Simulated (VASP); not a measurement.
Computed with PBE GGA, VASP's PBE PAW potentials (set 64) (plane waves; VASP 6.6.1).

VASP ran on this input.

File KPOINTS:
```
K-points
0
Gamma
 5 5 5
0 0 0
```

**POSCAR**
```
ZnAl2O4
8.176930
  0.0000000000   0.4999999805   0.4999999805
  0.4999999805   0.0000000000   0.4999999805
  0.4999999805   0.4999999805   0.0000000000
Al Zn O
4 2 8
Cart
  0.3749999854   0.6249999756   0.3749999854
  0.6249999756   0.3749999854   0.3749999854
  0.3749999854   0.3749999854   0.6249999756
  0.6249999756   0.6249999756   0.6249999756
  0.0000000000   0.0000000000   0.0000000000
  0.2499999902   0.2499999902   0.2499999902
  0.6105517365   0.3894482244   0.6105517365
  0.8605517268   0.6394482147   0.6394482147
  0.6105517365   0.6105517365   0.3894482244
  0.6394482147   0.8605517268   0.6394482147
  0.3894482244   0.3894482244   0.3894482244
  0.8605517268   0.8605517268   0.8605517268
  0.3894482244   0.6105517365   0.6105517365
  0.6394482147   0.6394482147   0.8605517268
```

INCAR:
```
SYSTEM = ZnAl2O4
PREC = Accurate
ENCUT = 520
EDIFF = 1E-7
NELM = 100
ALGO = Normal
LREAL = Auto
LASPH = .TRUE.
ISMEAR = -5
GGA = PE
LMAXMIX = 4
LWAVE = .FALSE.
LCHARG = .TRUE.
LORBIT = 11
NEDOS = 601
ISIF = 2
```

POTCAR, in this order: Al Zn O (PBE.64 set). Program: vasp_std.

Question: What will the output report for the number of irreducible k-points (NKPTS), number of bands (NBANDS), largest plane-wave count, number of space-group operations, FFT grid (NGX, NGY, NGZ)?

Answer: 
* **number of irreducible k-points (NKPTS)**: 10
* **number of bands (NBANDS)**: 50
* **largest plane-wave count**: 3695
* **number of space-group operations**: 48
* **FFT grid (NGX, NGY, NGZ)**: 48 × 48 × 48

The compound is ZnAl2O4 in the spinel structure. It was relaxed first.
